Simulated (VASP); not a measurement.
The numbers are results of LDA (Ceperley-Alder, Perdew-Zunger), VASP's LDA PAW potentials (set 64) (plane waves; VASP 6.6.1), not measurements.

The input files of a VASP run:

File KPOINTS:
```
Regular mesh
0
gamma
 3 3 3
0 0 0
```

### INCAR
```
PREC=Accurate
LMAXMIX=4
LREAL=.FALSE.   ! projection in real space or not
LPHON_DISPERSION=.TRUE.
EDIFF=1E-7
LCHARG=.FALSE.
ISMEAR=1   ! Methfessel-Paxton
NFREE=2
ENCUT=400
NELM=100   ! most electronic steps
SYSTEM=Ag
SIGMA=0.1   ! width (eV)
LWAVE=.FALSE.
ALGO=Normal
NSW=1
ISIF=2   ! forces and stress, cell fixed
IBRION=6   ! finite differences
POTIM=0.015   ! step
LASPH=.TRUE.   ! aspherical one-centre terms
```

**QPOINTS**
```
k-points along high-symmetry lines
13
Line-mode
Cartesian
  0.000000   0.000000   0.000000 ! GAMMA
  0.000000   0.246852   0.000000 ! X

  0.000000   0.246852   0.000000 ! X
  0.061713   0.246852   0.061713 ! U

  0.185139   0.185139   0.000000 ! K
  0.000000   0.000000   0.000000 ! GAMMA

  0.000000   0.000000   0.000000 ! GAMMA
  0.123426   0.123426   0.123426 ! L

  0.123426   0.123426   0.123426 ! L
  0.123426   0.246852   0.000000 ! W

  0.123426   0.246852   0.000000 ! W
  0.000000   0.246852   0.000000 ! X
```

**POSCAR**
```
Ag
1
    0.0000000000     8.1020056016     8.1020056016
    8.1020056016     0.0000000000     8.1020056016
    8.1020056016     8.1020056016     0.0000000000
Ag
64
Direct
  0.0000000000   0.0000000000   0.0000000000
  0.0000000000   0.0000000000   0.2500000000
  0.0000000000   0.0000000000   0.5000000000
  0.0000000000   0.0000000000   0.7500000000
  0.0000000000   0.2500000000   0.0000000000
  0.0000000000   0.2500000000   0.2500000000
  0.0000000000   0.2500000000   0.5000000000
  0.0000000000   0.2500000000   0.7500000000
  0.0000000000   0.5000000000   0.0000000000
  0.0000000000   0.5000000000   0.2500000000
  0.0000000000   0.5000000000   0.5000000000
  0.0000000000   0.5000000000   0.7500000000
  0.0000000000   0.7500000000   0.0000000000
  0.0000000000   0.7500000000   0.2500000000
  0.0000000000   0.7500000000   0.5000000000
  0.0000000000   0.7500000000   0.7500000000
  0.2500000000   0.0000000000   0.0000000000
  0.2500000000   0.0000000000   0.2500000000
  0.2500000000   0.0000000000   0.5000000000
  0.2500000000   0.0000000000   0.7500000000
  0.2500000000   0.2500000000   0.0000000000
  0.2500000000   0.2500000000   0.2500000000
  0.2500000000   0.2500000000   0.5000000000
  0.2500000000   0.2500000000   0.7500000000
  0.2500000000   0.5000000000   0.0000000000
  0.2500000000   0.5000000000   0.2500000000
  0.2500000000   0.5000000000   0.5000000000
  0.2500000000   0.5000000000   0.7500000000
  0.2500000000   0.7500000000   0.0000000000
  0.2500000000   0.7500000000   0.2500000000
  0.2500000000   0.7500000000   0.5000000000
  0.2500000000   0.7500000000   0.7500000000
  0.5000000000   0.0000000000   0.0000000000
  0.5000000000   0.0000000000   0.2500000000
  0.5000000000   0.0000000000   0.5000000000
  0.5000000000   0.0000000000   0.7500000000
  0.5000000000   0.2500000000   0.0000000000
  0.5000000000   0.2500000000   0.2500000000
  0.5000000000   0.2500000000   0.5000000000
  0.5000000000   0.2500000000   0.7500000000
  0.5000000000   0.5000000000   0.0000000000
  0.5000000000   0.5000000000   0.2500000000
  0.5000000000   0.5000000000   0.5000000000
  0.5000000000   0.5000000000   0.7500000000
  0.5000000000   0.7500000000   0.0000000000
  0.5000000000   0.7500000000   0.2500000000
  0.5000000000   0.7500000000   0.5000000000
  0.5000000000   0.7500000000   0.7500000000
  0.7500000000   0.0000000000   0.0000000000
  0.7500000000   0.0000000000   0.2500000000
  0.7500000000   0.0000000000   0.5000000000
  0.7500000000   0.0000000000   0.7500000000
  0.7500000000   0.2500000000   0.0000000000
  0.7500000000   0.2500000000   0.2500000000
  0.7500000000   0.2500000000   0.5000000000
  0.7500000000   0.2500000000   0.7500000000
  0.7500000000   0.5000000000   0.0000000000
  0.7500000000   0.5000000000   0.2500000000
  0.7500000000   0.5000000000   0.5000000000
  0.7500000000   0.5000000000   0.7500000000
  0.7500000000   0.7500000000   0.0000000000
  0.7500000000   0.7500000000   0.2500000000
  0.7500000000   0.7500000000   0.5000000000
  0.7500000000   0.7500000000   0.7500000000
```

POTCAR, in this order: Ag (LDA.64 set). Program: vasp_std.

Output

OSZICAR:
```
       N       E                     dE             d eps       ncg     rms          rms(c)
DAV:   1     0.464260877299E+04    0.46426E+04   -0.30885E+05  3376   0.137E+03
DAV:   2    -0.781254815413E+02   -0.47207E+04   -0.44865E+04  3440   0.352E+02
DAV:   3    -0.259928972738E+03   -0.18180E+03   -0.17721E+03  3562   0.731E+01
DAV:   4    -0.261820810877E+03   -0.18918E+01   -0.18864E+01  3576   0.729E+00
DAV:   5    -0.261834011597E+03   -0.13201E-01   -0.13198E-01  3568   0.600E-01    0.469E+01
DAV:   6    -0.242128481801E+03    0.19706E+02   -0.69183E+01  3466   0.178E+01    0.293E+01
DAV:   7    -0.241400244221E+03    0.72824E+00   -0.89229E-01  3484   0.140E+00    0.152E+01
DAV:   8    -0.241137372442E+03    0.26287E+00   -0.43628E-02  3538   0.458E-01    0.552E-01
DAV:   9    -0.241137951064E+03   -0.57862E-03   -0.11130E-03  3520   0.615E-02    0.759E-02
DAV:  10    -0.241138039088E+03   -0.88024E-04   -0.99344E-05  3522   0.215E-02    0.124E-02
DAV:  11    -0.241138041060E+03   -0.19718E-05   -0.32213E-06  3568   0.270E-03    0.669E-03
DAV:  12    -0.241138041130E+03   -0.69675E-07   -0.10189E-07  2002   0.611E-04
   1 F= -.24113804E+03 E0= -.24113861E+03  d E =0.172154E-02
 Found     1 degrees of freedom:
       N       E                     dE             d eps       ncg     rms          rms(c)
DAV:   1    -0.241136833242E+03    0.12078E-02   -0.15459E+00  5122   0.172E+00    0.608E-02
DAV:   2    -0.241137506228E+03   -0.67299E-03   -0.70362E-03  5312   0.177E-01    0.448E-02
DAV:   3    -0.241137470520E+03    0.35708E-04   -0.71682E-05  5292   0.151E-02    0.288E-02
DAV:   4    -0.241137456063E+03    0.14457E-04   -0.79953E-05  5224   0.133E-02    0.712E-03
DAV:   5    -0.241137454176E+03    0.18874E-05   -0.36764E-06  5244   0.477E-03    0.327E-03
DAV:   6    -0.241137453896E+03    0.27934E-06   -0.85976E-07  5256   0.151E-03    0.100E-03
DAV:   7    -0.241137453883E+03    0.13169E-07   -0.80667E-08  2896   0.514E-04
   2 F= -.24113745E+03 E0= -.24113803E+03  d E =0.171972E-02
       N       E                     dE             d eps       ncg     rms          rms(c)
DAV:   1    -0.241135286346E+03    0.21676E-02   -0.55065E+00  5088   0.305E+00    0.123E-01
DAV:   2    -0.241137649744E+03   -0.23634E-02   -0.25072E-02  5314   0.334E-01    0.887E-02
DAV:   3    -0.241137500724E+03    0.14902E-03   -0.30231E-04  5306   0.313E-02    0.513E-02
DAV:   4    -0.241137461810E+03    0.38915E-04   -0.23886E-04  5220   0.239E-02    0.132E-02
DAV:   5    -0.241137454816E+03    0.69941E-05   -0.13996E-05  5248   0.842E-03    0.618E-03
DAV:   6    -0.241137453892E+03    0.92320E-06   -0.35274E-06  5276   0.294E-03    0.167E-03
DAV:   7    -0.241137453885E+03    0.77416E-08   -0.12214E-07  3296   0.806E-04
   3 F= -.24113745E+03 E0= -.24113803E+03  d E =0.171973E-02
```

**OUTCAR**
```
------------------------ aborting loop because EDIFF is reached ----------------------------------------
  FORCE on cell =-STRESS in cart. coord.  units (eV):
  Direction    XX          YY          ZZ          XY          YZ          ZX
  --------------------------------------------------------------------------------------
  Total      -32.0992299    -32.0996327    -32.0996327      0.0000000      0.0000000      0.0000000
  in kB      -48.3501230    -48.3507296    -48.3507296      0.0000000      0.0000000      0.0000000
  external PRESSURE =     -48.3505274 kB  Pullay stress =       0.0000000 kB
  volume of cell :     1063.67
      direct lattice vectors                 reciprocal lattice vectors
     0.000000000  8.102005602  8.102005602    -0.061713115  0.061713115  0.061713115
     8.102005602  0.000000000  8.102005602     0.061713115 -0.061713115  0.061713115
     8.102005602  8.102005602  0.000000000     0.061713115  0.061713115 -0.061713115
 POSITION                                       TOTAL-FORCE (eV/Angst)
 -----------------------------------------------------------------------------------
     -0.01500      0.00000      0.00000         0.078452      0.000000      0.000000
      2.02550      2.02550      0.00000        -0.010090     -0.011445      0.000000
      4.05100      4.05100      0.00000         0.000240      0.000516      0.000000
      6.07650      6.07650      0.00000        -0.010610     -0.012151      0.000000
      2.02550      0.00000      2.02550        -0.010090      0.000000     -0.011445
      4.05100      2.02550      2.02550        -0.000497     -0.000277     -0.000277
      6.07650      4.05100      2.02550        -0.000166     -0.000280      0.000075
      8.10201      6.07650      2.02550         0.002227      0.000024     -0.000024
      4.05100      0.00000      4.05100         0.000240      0.000000      0.000516
      6.07650      2.02550      4.05100        -0.000166      0.000075     -0.000280
      8.10201      4.05100      4.05100         0.000094      0.000000      0.000000
     10.12751      6.07650      4.05100        -0.000165      0.000074     -0.000278
      6.07650      0.00000      6.07650        -0.010610      0.000000     -0.012151
      8.10201      2.02550      6.07650         0.002227     -0.000024      0.000024
     10.12751      4.05100      6.07650        -0.000165     -0.000278      0.000074
     12.15301      6.07650      6.07650        -0.000496     -0.000281     -0.000281
      0.00000      2.02550      2.02550         0.002227     -0.000024     -0.000024
      2.02550      4.05100      2.02550        -0.000165     -0.000278     -0.000074
      4.05100      6.07650      2.02550        -0.000496     -0.000281      0.000281
      6.07650      8.10201      2.02550        -0.010610      0.000000      0.012151
      2.02550      2.02550      4.05100        -0.000165     -0.000074     -0.000278
      4.05100      4.05100      4.05100        -0.000132      0.000000      0.000000
      6.07650      6.07650      4.05100        -0.000166     -0.000075      0.000280
      8.10201      8.10201      4.05100         0.000437      0.000000     -0.000006
      4.05100      2.02550      6.07650        -0.000496      0.000281     -0.000281
      6.07650      4.05100      6.07650        -0.000166      0.000280     -0.000075
      8.10201      6.07650      6.07650        -0.000089      0.000002      0.000002
     10.12751      8.10201      6.07650         0.000084      0.000000      0.000071
      6.07650      2.02550      8.10201        -0.010610      0.012151      0.000000
      8.10201      4.05100      8.10201         0.000437     -0.000006      0.000000
     10.12751      6.07650      8.10201         0.000084      0.000071      0.000000
     12.15301      8.10201      8.10201        -0.001089      0.000000      0.000000
      0.00000      4.05100      4.05100         0.000094      0.000000      0.000000
      2.02550      6.07650      4.05100        -0.000165      0.000074      0.000278
      4.05100      8.10201      4.05100         0.000240      0.000000     -0.000516
      6.07650     10.12751      4.05100        -0.000166      0.000075      0.000280
      2.02550      4.05100      6.07650        -0.000165      0.000278      0.000074
      4.05100      6.07650      6.07650        -0.000497      0.000277      0.000277
      6.07650      8.10201      6.07650         0.000089      0.000000     -0.000074
      8.10201     10.12751      6.07650        -0.000089     -0.000002      0.000002
      4.05100      4.05100      8.10201         0.000240     -0.000516      0.000000
      6.07650      6.07650      8.10201         0.000089     -0.000074      0.000000
      8.10201      8.10201      8.10201         0.001257      0.000000      0.000000
     10.12751     10.12751      8.10201         0.000084     -0.000071      0.000000
      6.07650      4.05100     10.12751        -0.000166      0.000280      0.000075
      8.10201      6.07650     10.12751        -0.000089      0.000002     -0.000002
     10.12751      8.10201     10.12751         0.000084      0.000000     -0.000071
     12.15301     10.12751     10.12751        -0.000496      0.000281      0.000281
      0.00000      6.07650      6.07650         0.002227      0.000024      0.000024
      2.02550      8.10201      6.07650        -0.010090      0.000000      0.011445
      4.05100     10.12751      6.07650        -0.000497     -0.000277      0.000277
      6.07650     12.15301      6.07650        -0.000166     -0.000280     -0.000075
      2.02550      6.07650      8.10201        -0.010090      0.011445      0.000000
      4.05100      8.10201      8.10201        -0.001078      0.000000      0.000000
      6.07650     10.12751      8.10201         0.000089      0.000074      0.000000
      8.10201     12.15301      8.10201         0.000437      0.000006      0.000000
      4.05100      6.07650     10.12751        -0.000497      0.000277     -0.000277
      6.07650      8.10201     10.12751         0.000089      0.000000      0.000074
      8.10201     10.12751     10.12751        -0.000089     -0.000002     -0.000002
     10.12751     12.15301     10.12751        -0.000165      0.000278     -0.000074
      6.07650      6.07650     12.15301        -0.000166     -0.000075     -0.000280
      8.10201      8.10201     12.15301         0.000437      0.000000      0.000006
     10.12751     10.12751     12.15301        -0.000165     -0.000074      0.000278
     12.15301     12.15301     12.15301        -0.000132      0.000000      0.000000
 -----------------------------------------------------------------------------------
    total drift:                                0.000447      0.000000      0.000000
  FREE ENERGIE OF THE ION-ELECTRON SYSTEM (eV)
  ---------------------------------------------------
  free  energy   TOTEN  =      -241.1374538846 eV

  energy  without entropy=     -241.1391736120  energy(sigma->0) =     -241.13802713
```
(Selected blocks of OUTCAR.)

The cell is a 4×4×4 supercell, built from Ag (fcc). It is held stretched beyond its LDA equilibrium volume, hence the negative pressure, as one point of a series of phonons against volume.
